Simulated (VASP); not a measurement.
# DyN (Fm-3m) in VASP: single point with PBEsol

Aim: the single point of DyN with PBEsol.

Program: VASP 6.6.1. These are calculated values, not measurements. Logs are shortened: lines on timing, memory, paths and dates and some standing lists are left out, and cuts for length are marked.

**1. The cell of the first run**

The structure is cubic, space group Fm-3m (No. 225). Conventional cell: a = 4.737 Å, b = 4.737 Å, c = 4.737 Å, α = 90.00°, β = 90.00°, γ = 90.00°. Within 3.1 Å of Dy (site symmetry m-3m) lie 6 N at 2.37 Å. Within 3.1 Å of N (site symmetry m-3m) lie 6 Dy at 2.37 Å.

**2. Single point, PBEsol, collinear spin, ferromagnetic start**

INCAR reads:

```
ALGO     = Normal         # electronic algorithm
EDIFF    = 1E-6           # SCF threshold, eV
ENCUT    = 600            # plane-wave cutoff, eV
GGA      = PS             # functional
GGA_COMPAT= F            
ISIF     = 2              # what is computed and relaxed
ISMEAR   = 0              # smearing method
ISPIN    = 2              # spin polarisation
LASPH    = T              # aspherical terms in the spheres
LCHARG   = T              # write CHGCAR
LELF     = T              # ELF
LMAXMIX  = 6              # l up to which the mixer works
LORBIT   = 11             # projections on sites
LREAL    = F              # projectors in reciprocal space
LVHAR    = T            
LWAVE    = F              # write WAVECAR
MAGMOM   = 4.9 0          # initial moments
NBANDS   = 24             # bands
NELM     = 200            # most SCF steps
PREC     = Accurate       # precision mode
SIGMA    = 0.0873         # smearing width, eV
```

KPOINTS reads:

```
k-points
0
Gamma
  7 7 7
```

POSCAR reads:

```
DyN
1.0
    0.0000000000      2.3686167200      2.3686167200
    2.3686167200      0.0000000000      2.3686167200
    2.3686167200      2.3686167200      0.0000000000
Dy N
1 1
Direct
    0.0000000000      0.0000000000      0.0000000000
    0.5000000000      0.5000000000      0.5000000000
```

Potentials or basis: VASP PAW PBE potentials, release 64 (Dy, N).

The run is started by

```
$ cat potpaw_PBE.64/Dy/POTCAR potpaw_PBE.64/N/POTCAR > POTCAR
$ mpirun -np 1 vasp_std > vasp.out
```

OUTCAR:

```text
EDIFF = 1E-6
   ENCUT = 600
   GGA = PS
   ISIF = 2
   ISMEAR = 0
   ISPIN = 2
   LASPH = T
   LORBIT = 11
   LREAL = F
   NELM = 200
   PREC = Accurate

 ion  position               nearest neighbor table
   1  0.000  0.000  0.000-   2 2.37   2 2.37   2 2.37   2 2.37   2 2.37   2 2.37
   2  0.500  0.500  0.500-   1 2.37   1 2.37   1 2.37   1 2.37   1 2.37   1 2.37

  LATTYP: Found a face centered cubic cell.
 ALAT       =     4.7372334400

  Lattice vectors:

 A1 = (   0.0000000000,   2.3686167200,   2.3686167200)
 A2 = (   2.3686167200,   0.0000000000,   2.3686167200)
 A3 = (   2.3686167200,   2.3686167200,   0.0000000000)

Analysis of symmetry for initial positions (statically):
=====================================================================
 Subroutine PRICEL returns:
 Original cell was already a primitive cell.

 Routine SETGRP: Setting up the symmetry group for a
 face centered cubic supercell.

 Subroutine GETGRP returns: Found 48 space group operations
 (whereof 48 operations were pure point group operations)
 out of a pool of 48 trial point group operations.

The static configuration has the point symmetry O_h .

Analysis of symmetry for dynamics (positions and initial velocities):
=====================================================================
 Subroutine PRICEL returns:
 Original cell was already a primitive cell.

 Routine SETGRP: Setting up the symmetry group for a
 face centered cubic supercell.

 Subroutine GETGRP returns: Found 48 space group operations
 (whereof 48 operations were pure point group operations)
 out of a pool of 48 trial point group operations.

The dynamic configuration has the point symmetry O_h .

Analysis of structural, dynamic, and magnetic symmetry:
=====================================================================
 Subroutine PRICEL returns:
 Original cell was already a primitive cell.

 Routine SETGRP: Setting up the symmetry group for a
 face centered cubic supercell.

 Subroutine GETGRP returns: Found 48 space group operations
 (whereof 48 operations were pure point group operations)
 out of a pool of 48 trial point group operations.

The overall configuration has the point symmetry O_h .

 Subroutine INISYM returns: Found 48 space group operations
 (whereof 48 operations are pure point group operations),
 and found     1 'primitive' translations

----------------------------------------------------------------------------------------

                                     Primitive cell

  volume of cell :      26.5775

  direct lattice vectors                    reciprocal lattice vectors
     0.000000000  2.368616720  2.368616720    -0.211093672  0.211093672  0.211093672
     2.368616720  0.000000000  2.368616720     0.211093672 -0.211093672  0.211093672
     2.368616720  2.368616720  0.000000000     0.211093672  0.211093672 -0.211093672

  length of vectors
     3.349729889  3.349729889  3.349729889     0.365624964  0.365624964  0.365624964

  position of ions in fractional coordinates (direct lattice)
     0.000000000  0.000000000  0.000000000
     0.500000000  0.500000000  0.500000000

  ion indices of the primitive-cell ions
   primitive index   ion index
                 1           1
                 2           2

----------------------------------------------------------------------------------------

 KPOINTS: k-points

Automatic generation of k-mesh.
 Grid dimensions read from file:
 generate k-points for:    7    7    7

 Generating k-lattice:

  Cartesian coordinates                     Fractional coordinates (reciprocal lattice)
    -0.030156239  0.030156239  0.030156239     0.142857143  0.000000000  0.000000000
     0.030156239 -0.030156239  0.030156239     0.000000000  0.142857143  0.000000000
     0.030156239  0.030156239 -0.030156239     0.000000000  0.000000000  0.142857143

  Length of vectors
     0.052232138  0.052232138  0.052232138

  Shift w.r.t. Gamma in fractional coordinates (k-lattice)
     0.000000000  0.000000000  0.000000000

 Subroutine IBZKPT returns following result:
 ===========================================

 Found     20 irreducible k-points:

 Following reciprocal coordinates:
            Coordinates               Weight
  0.000000  0.000000  0.000000      1.000000
  0.142857  0.000000  0.000000      8.000000
  0.285714  0.000000  0.000000      8.000000
  0.428571  0.000000  0.000000      8.000000
  0.142857  0.142857  0.000000      6.000000
  0.285714  0.142857  0.000000     24.000000
[... 12 lines left out ...]
 -0.428571  0.428571  0.142857     24.000000
 -0.285714  0.428571  0.142857     24.000000
   k-points           NKPTS =     20   k-points in BZ     NKDIM =     20   number of bands    NBANDS=     24
   number of dos      NEDOS =    301   number of ions     NIONS =      2
   total plane-waves  NPLWV =  21952
   dimension x,y,z NGX =    28 NGY =   28 NGZ =   28
   dimension x,y,z NGXF=    56 NGYF=   56 NGZF=   56
   ions per type =               1   1
   NGX,Y,Z   is equivalent  to a cutoff of  13.90, 13.90, 13.90 a.u.
   NGXF,Y,Z  is equivalent  to a cutoff of  27.79, 27.79, 27.79 a.u.
 SYSTEM =  unknown system
   PREC   = accura    normal or accurate (medium, high low for compatibility)
   ISTART =      0    job   : 0-new  1-cont  2-samecut
   ICHARG =      2    charge: 1-file 2-atom 10-const
   ISPIN  =      2    spin polarized calculation?
   LNONCOLLINEAR =      F non collinear calculations
   LSORBIT =      F    spin-orbit coupling
   LASPH  =      T    aspherical Exc in radial PAW
   ENCUT  =  600.0 eV  44.10 Ry    6.64 a.u.   6.69  6.69  6.69*2*pi/ulx,y,z
   NELM   =    200;   NELMIN=  2; NELMDL= -5     # of ELM steps
   EDIFF  = 0.1E-05   stopping-criterion for ELM
   LREAL  =      F    real-space projection
   EDIFFG = 0.1E-04   stopping-criterion for IOM
   NSW    =      0    number of steps for IOM
   IBRION =     -1    ionic relax: 0-MD 1-quasi-New 2-CG
   NFREE  =      0    steps in history (QN), initial steepest desc. (CG)
   ISIF   =      2    stress and relaxation
   ISYM   =      2    0-nonsym 1-usesym 2-fastsym
   POTIM  = 0.5000    time-step for ionic-motion
   TEBEG  =    0.0;   TEEND  =   0.0 temperature during run
   PSTRESS=    0.0 pullay stress
   NELECT =      25.0000    total number of electrons
   NUPDOWN=      -1.0000    fix difference up-down
   EMIN   =  10.00;   EMAX   =-10.00  energy-range for DOS
   EFERMI =   0.00;   METHOD = LEGACY
   ISMEAR =     0;   SIGMA  =   0.09  broadening in eV -4-tet -1-fermi 0-gaus
   EFERMI_NEDOS =   21; number of points for ismear=-14 and -15
   IALGO  =     38    algorithm
   IMIX   =      4    mixing-type and parameters
     AMIX     =   0.40;   BMIX     =  1.00
     AMIX_MAG =   1.60;   BMIX_MAG =  1.00
  volume/ion in A,a.u.               =      13.29        89.68
  Fermi-wavevector in a.u.,A,eV,Ry     =   1.604046  3.031207 35.007277  2.572962
  Thomas-Fermi vector in A             =   2.700612
   LORBIT       =     11    0 simple, 1 ext, 2 COOP (PROOUT), +10 PAW based schemes
   GGA     = PS    functional components
   LHFCALC =     F    Hartree Fock is set to
   AEXX    =    0.0000 exact exchange contribution
   IVDW    =     0    specifies the selected vdW correction
   LEPSILON=     F    determine dielectric tensor
   LRPA    =     F    only Hartree local field effects (RPA)
 spin polarized calculation
 Gauss-broadening in eV      SIGMA  =   0.09
  energy-cutoff  :      600.00
  volume of cell :       26.58
 maximum number of plane-waves:       905
   NGX = 13   NGY = 13   NGZ = 13

 number of electron      24.9999997 magnetization       5.0328894

 Free energy of the ion-electron system (eV)
  ---------------------------------------------------
  ext. energy  EPLUGINS =         0.00000000
  ---------------------------------------------------
  free energy    TOTEN  =       -20.07640207 eV

  energy without entropy =      -20.05933413  energy(sigma->0) =      -20.06786810

 E-fermi :   4.5373     XC(G=0): -12.6935

 val. band max:        4.4915256263   @ k =  -0.1429   0.1429   0.0000
 cond. band min:       4.5382394815   @ k =   0.1429   0.0000   0.0000
 fundamental gap:      0.0467138552
 Fermi energy:         4.5373335584

 spin component 1

 k-point     1 :       0.0000    0.0000    0.0000
  band No.  band energies     occupation
      1     -41.9622      1.00000
      2     -17.1156      1.00000
      3     -17.1156      1.00000
      4     -17.1156      1.00000
      5      -9.4499      1.00000
      6       0.3029      1.00000
[... 16 lines left out ...]
     23      30.8599      0.00000
     24      30.8599      0.00000
[... 489 lines left out ...]
      1     -41.7965      1.00000
      2     -18.0156      1.00000
      3     -18.0054      1.00000
      4     -17.5535      1.00000
      5      -8.2341      1.00000
      6       0.5790      1.00000
[... 16 lines left out ...]
     23      19.6042      0.00000
     24      22.4687      0.00000
 Fermi energy:         4.5373335584

 spin component 2

 k-point     1 :       0.0000    0.0000    0.0000
  band No.  band energies     occupation
      1     -39.8342      1.00000
      2     -15.5590      1.00000
      3     -15.5590      1.00000
      4     -15.5590      1.00000
      5      -9.2710      1.00000
      6       2.9857      1.00000
[... 16 lines left out ...]
     23      31.2181      0.00000
     24      31.2181      0.00000
[... 490 lines left out ...]
      2     -16.6313      1.00000
      3     -16.5946      1.00000
      4     -16.0790      1.00000
      5      -7.9876      1.00000
      6       1.2944      1.00000
[... 16 lines left out ...]
     23      20.1995      0.00000
     24      22.9715      0.00000

------------------------ aborting loop because EDIFF is reached ----------------------------------------

  FORCE on cell =-STRESS in cart. coord.  units (eV):
  Direction    XX          YY          ZZ          XY          YZ          ZX
  --------------------------------------------------------------------------------------
  -------------------------------------------------------------------------------------
  Total        1.5188459      1.5188459      1.5188459      0.0000000      0.0000000      0.0000000
  in kB       91.5608754     91.5608754     91.5608754      0.0000000      0.0000000      0.0000000
  external PRESSURE =      91.5608754 kB  Pullay stress =       0.0000000 kB

 VOLUME and BASIS-vectors are now :
 -----------------------------------------------------------------------------
  energy-cutoff  :      600.00
  volume of cell :       26.58
      direct lattice vectors                 reciprocal lattice vectors
     0.000000000  2.368616720  2.368616720    -0.211093672  0.211093672  0.211093672
     2.368616720  0.000000000  2.368616720     0.211093672 -0.211093672  0.211093672
     2.368616720  2.368616720  0.000000000     0.211093672  0.211093672 -0.211093672

 POSITION                                       TOTAL-FORCE (eV/Angst)
 -----------------------------------------------------------------------------------
      0.00000      0.00000      0.00000         0.000000     -0.000000      0.000000
      2.36862      2.36862      2.36862        -0.000000      0.000000      0.000000
 -----------------------------------------------------------------------------------
    total drift:                               -0.000000      0.000000      0.000000

  FREE ENERGIE OF THE ION-ELECTRON SYSTEM (eV)
  ---------------------------------------------------
  free  energy   TOTEN  =       -20.0764020700 eV

  energy  without entropy=      -20.0593341285  energy(sigma->0) =      -20.06786810

 total charge

# of ion       s       p       d       f       tot
--------------------------------------------------
    1        2.114   5.945   0.762   9.059  17.880
    2        1.247   2.416   0.000   0.000   3.663
--------------------------------------------------
tot          3.361   8.361   0.762   9.059  21.543

 magnetization (x)

# of ion       s       p       d       f       tot
--------------------------------------------------
    1        0.005  -0.039   0.032   4.887   4.885
    2       -0.000   0.049   0.000   0.000   0.049
--------------------------------------------------
tot          0.005   0.011   0.032   4.887   4.935
```

Wall time 2 min (1 thread of Intel Xeon (Emerald Rapids), shared host); peak memory 0.21 GiB.

What came out:

```
Free energy                                           : -20.0764 eV
Pressure                                              : 9.2 GPa
Band gap on the k mesh                                : zero (filled and empty bands overlap)
Net moment                                            : 5.03 μB per cell
Site moments                                          : Dy +4.88; N +0.05 μB
Valence electrons inside the program's atomic spheres : Dy 17.88; N 3.66
```

Levels at points of the mesh, in eV from the Fermi level:
Spin up:
```
           k point  band 13  band 14  band 15  band 16  band 17  band 18
(0.00, 0.00, 0.00)    -0.13    -0.13    -0.13     2.64     2.64     2.64
```
Spin down:
```
           k point  band 7  band 8  band 9  band 10  band 11  band 12  band 13  band 14
(0.00, 0.00, 0.00)   -1.55   -1.55    0.07     0.07     0.07     0.37     1.69     1.69
```

Caveat: the magnetic or orbital state may not be the lowest; the cell stands under pressure; the PAW data sets were made with another functional, which shifts forces and pressure a little; spin-orbit coupling is left out, which moves the levels of the heavy elements; semilocal functionals describe open f shells poorly, which spoils levels, moments and volumes. With open d or f shells a metallic result of PBEsol can be an artefact of self-interaction; +U or a hybrid may open a gap.

The gap in the log of VASP goes by the Fermi energy; the results here count the filled bands.